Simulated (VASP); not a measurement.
Output of a VASP run:

OSZICAR:
```
       N       E                     dE             d eps       ncg     rms          rms(c)
DAV:   1     0.137586315817E+03    0.13759E+03   -0.12326E+04  1120   0.141E+03
DAV:   2    -0.548692764695E+02   -0.19246E+03   -0.19074E+03  1464   0.320E+02
DAV:   3    -0.656843381059E+02   -0.10815E+02   -0.10789E+02  2056   0.700E+01
DAV:   4    -0.659476362901E+02   -0.26330E+00   -0.26311E+00  1536   0.100E+01
DAV:   5    -0.659590172525E+02   -0.11381E-01   -0.11380E-01  1912   0.144E+00    0.186E+01
DAV:   6    -0.571074679792E+02    0.88515E+01   -0.81579E+00  1528   0.241E+01    0.982E+00
DAV:   7    -0.543652225781E+02    0.27422E+01   -0.41719E+00  1832   0.142E+01    0.280E+00
DAV:   8    -0.551963665838E+02   -0.83114E+00   -0.17093E+00  1456   0.886E+00    0.359E+00
DAV:   9    -0.561906595166E+02   -0.99429E+00   -0.51077E-01  1168   0.734E+00    0.115E+00
DAV:  10    -0.552399985340E+02    0.95066E+00   -0.62484E-01  1176   0.788E+00    0.577E-01
DAV:  11    -0.552983990943E+02   -0.58401E-01   -0.67281E-02  1432   0.296E+00    0.300E-01
DAV:  12    -0.552930267062E+02    0.53724E-02   -0.88248E-03  1440   0.683E-01    0.168E-01
DAV:  13    -0.552910918441E+02    0.19349E-02   -0.25410E-02  1160   0.165E+00    0.120E-01
DAV:  14    -0.552980530201E+02   -0.69612E-02   -0.27910E-03  1224   0.644E-01    0.801E-02
DAV:  15    -0.552995791313E+02   -0.15261E-02   -0.15341E-03  1256   0.436E-01    0.343E-02
DAV:  16    -0.552995526259E+02    0.26505E-04   -0.11334E-04  1456   0.117E-01    0.251E-02
DAV:  17    -0.552996985576E+02   -0.14593E-03   -0.21025E-04  1456   0.165E-01    0.230E-02
DAV:  18    -0.552996928373E+02    0.57203E-05   -0.37833E-05  1504   0.660E-02    0.112E-02
DAV:  19    -0.552996935182E+02   -0.68094E-06   -0.86796E-07  1712   0.700E-03    0.107E-02
DAV:  20    -0.552996995856E+02   -0.60673E-05   -0.21872E-06  1640   0.163E-02    0.136E-02
DAV:  21    -0.552996898406E+02    0.97450E-05   -0.44228E-06  1368   0.232E-02    0.587E-03
DAV:  22    -0.552996851372E+02    0.47034E-05   -0.49609E-07  1432   0.754E-03    0.531E-03
DAV:  23    -0.552996844269E+02    0.71033E-06   -0.11447E-06  1512   0.886E-03    0.198E-03
DAV:  24    -0.552996854579E+02   -0.10310E-05   -0.28995E-07  1168   0.497E-03    0.618E-04
DAV:  25    -0.552996855359E+02   -0.78007E-07   -0.74203E-08   648   0.353E-03
   1 F= -.55299686E+02 E0= -.55299686E+02  d E =0.000000E+00
       N       E                     dE             ncg
       N       E                     dE             ncg
```

**OUTCAR**
```
------------------------ aborting loop because EDIFF is reached ----------------------------------------
  FORCE on cell =-STRESS in cart. coord.  units (eV):
  Direction    XX          YY          ZZ          XY          YZ          ZX
  --------------------------------------------------------------------------------------
  Total       -0.1002936     -0.1002936      0.0357989      0.0000000      0.0000000      0.0000000
  in kB       -2.2697108     -2.2697108      0.8101531      0.0000000      0.0000000      0.0000000
  external PRESSURE =      -1.2430895 kB  Pullay stress =       0.0000000 kB
  volume of cell :       70.80
      direct lattice vectors                 reciprocal lattice vectors
     1.845995588 -3.197358172  0.000000000     0.270856552 -0.156379102  0.000000000
     1.845995588  3.197358172  0.000000000     0.270856552  0.156379102  0.000000000
     0.000000000  0.000000000  5.997379544     0.000000000  0.000000000  0.166739489
 POSITION                                       TOTAL-FORCE (eV/Angst)
 -----------------------------------------------------------------------------------
      0.00000      0.00000      0.00000        -0.000000     -0.000000      0.000000
      1.84600      1.06579      1.43117         0.000000     -0.000000      0.009591
      1.84600     -1.06579      4.56621        -0.000000      0.000000     -0.009591
 -----------------------------------------------------------------------------------
    total drift:                                0.000000     -0.000000      0.000000
  FREE ENERGIE OF THE ION-ELECTRON SYSTEM (eV)
  ---------------------------------------------------
  free  energy   TOTEN  =       -55.2996855359 eV

  energy  without entropy=      -55.2996855359  energy(sigma->0) =      -55.29968554

 total charge

# of ion       s       p       d       tot
------------------------------------------
    1        2.164   6.022   1.367   9.552
    2        1.336   2.449   0.000   3.785
    3        1.336   2.449   0.000   3.785
--------------------------------------------------
tot          4.836  10.919   1.367  17.122

 Electric field gradients after diagonalization (V/A^2)
 (convention: |V_zz| > |V_xx| > |V_yy|)
----------------------------------------------------------------------
 ion       V_xx      V_yy      V_zz     asymmetry (V_yy - V_xx)/ V_zz
----------------------------------------------------------------------
   1       1.850     1.849    -3.699       0.000
   2       1.027     1.026    -2.053       0.000
   3       1.027     1.026    -2.053       0.000
```
(Selected blocks of OUTCAR.)

File POSCAR:
```
ZrS2
1
    1.8459955879    -3.1973581716     0.0000000000
    1.8459955879     3.1973581716     0.0000000000
    0.0000000000     0.0000000000     5.9973795440
Zr S
1 2
Direct
  0.0000000000   0.0000000000   0.0000000000
  0.3333330000   0.6666670000   0.2386318348
  0.6666670000   0.3333330000   0.7613681652
```

**Question.** Write an INCAR and KPOINTS that could have produced this output.

**Answer.** One answer among several that fit: the input of the run itself, SCAN meta-GGA, plane waves, VASP's PBE PAW potentials (set 64).

File KPOINTS:
```
kpoints
0
gamma
 8 8 4
0 0 0
```

### INCAR
```
LCHARG  =  .FALSE.
ENCUT  =  520   # plane-wave cut-off (eV)
METAGGA  =  SCAN
LREAL  =  .FALSE.   # projection in real space or not
LWAVE  =  .FALSE.
LORBIT  =  11   # lm-projected
PREC  =  Accurate
LEFG  =  .TRUE.
EDIFF  =  1E-7   # SCF stop (eV)
NEDOS  =  601   # DOS grid
NELM  =  100
ISIF  =  2
LMIXTAU  =  .TRUE.
SYSTEM  =  ZrS2
ALGO  =  Normal   # blocked Davidson
LASPH  =  .TRUE.
LMAXMIX  =  4   # l cut-off of mixed one-centre charges
ISMEAR  =  -5   # tetrahedra, Bloechl
```

KPOINTS_OPT:
```
k-points along high-symmetry lines
6
Line-mode
Reciprocal
  0.000000   0.000000   0.000000 ! GAMMA
  0.500000  -0.000000   0.000000 ! M

  0.500000  -0.000000   0.000000 ! M
  0.333333   0.333333   0.000000 ! K

  0.333333   0.333333   0.000000 ! K
  0.000000   0.000000   0.000000 ! GAMMA

  0.000000   0.000000   0.000000 ! GAMMA
  0.000000   0.000000   0.500000 ! A

  0.000000   0.000000   0.500000 ! A
  0.500000  -0.000000   0.500000 ! L

  0.500000  -0.000000   0.500000 ! L
  0.333333   0.333333   0.500000 ! H

  0.333333   0.333333   0.500000 ! H
  0.000000   0.000000   0.500000 ! A

  0.500000  -0.000000   0.500000 ! L
  0.500000  -0.000000   0.000000 ! M

  0.333333   0.333333   0.500000 ! H
  0.333333   0.333333   0.000000 ! K
```

POTCAR, in this order: Zr_sv S (PBE.64 set). Program: vasp_std.

The compound is ZrS2 in the 1T layered structure. It was relaxed first.
